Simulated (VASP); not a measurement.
Computed with PBE GGA, VASP's PBE PAW potentials (set 64) (plane waves; VASP).

Input for VASP

**KPOINTS**
```
Automatic mesh
0
Gamma
6 6 1
0 0 0
```

**POSCAR**
```
Cs(110) slab
1
    5.3256885164     0.0000000000     0.0000000000
   -1.7752291694     5.0211071060     0.0000000000
    0.0000000000     0.0000000000    28.1671258153
Cs
3
Direct
  0.5000000000   0.5000000000   0.3456210000
  0.0000000000   0.0000000000   0.5000000000
  0.5000000000   0.5000000000   0.6543790000
```

**INCAR**
```
ALGO  =  Normal
DIPOL  =  0.5 0.5 0.5
EDIFF  =  1E-6
ENCUT  =  400
GGA  =  PE
IDIPOL  =  3
ISMEAR  =  1
LASPH  =  .True.
LCHARG  =  .False.
LDIPOL  =  .True.
LMAXMIX  =  4
LORBIT  =  11
LREAL  =  .False.
LVHAR  =  .True.
LWAVE  =  .False.
NELM  =  100
NELMIN  =  4
PREC  =  Normal
SIGMA  =  0.1
SYSTEM  =  Cs(110) slab
```

POTCAR, in this order: Cs_sv (PBE.64 set). Program: vasp_std. Read from the step before: WAVECAR.

Unless said otherwise, spin-orbit coupling is left out, though it shifts the bands of the heavy elements here.

Task: What does the run give for the energy per atom (σ→0), band gap (on the k-mesh)?

Result: 
The energy per atom (σ→0) comes out as -0.779 eV/atom and the band gap (on the k-mesh) comes out as none (metal, semimetal or under 0.01 eV).

### OSZICAR
```
       N       E                     dE             d eps       ncg     rms          rms(c)
DAV:   1    -0.233698071696E+01   -0.23370E+01   -0.11913E-05   397   0.715E-03    0.134E-03
DAV:   2    -0.233698009583E+01    0.62113E-06   -0.32026E-06   458   0.440E-03    0.355E-04
DAV:   3    -0.233698009563E+01    0.19418E-09   -0.36012E-07   375   0.185E-03    0.155E-04
DAV:   4    -0.233698009404E+01    0.15973E-08   -0.28835E-08   232   0.872E-04
   1 F= -.23369801E+01 E0= -.23366311E+01  d E =-.104708E-02
```

The cell is a thin slab with vacuum, built from Cs (bcc): (110) face.
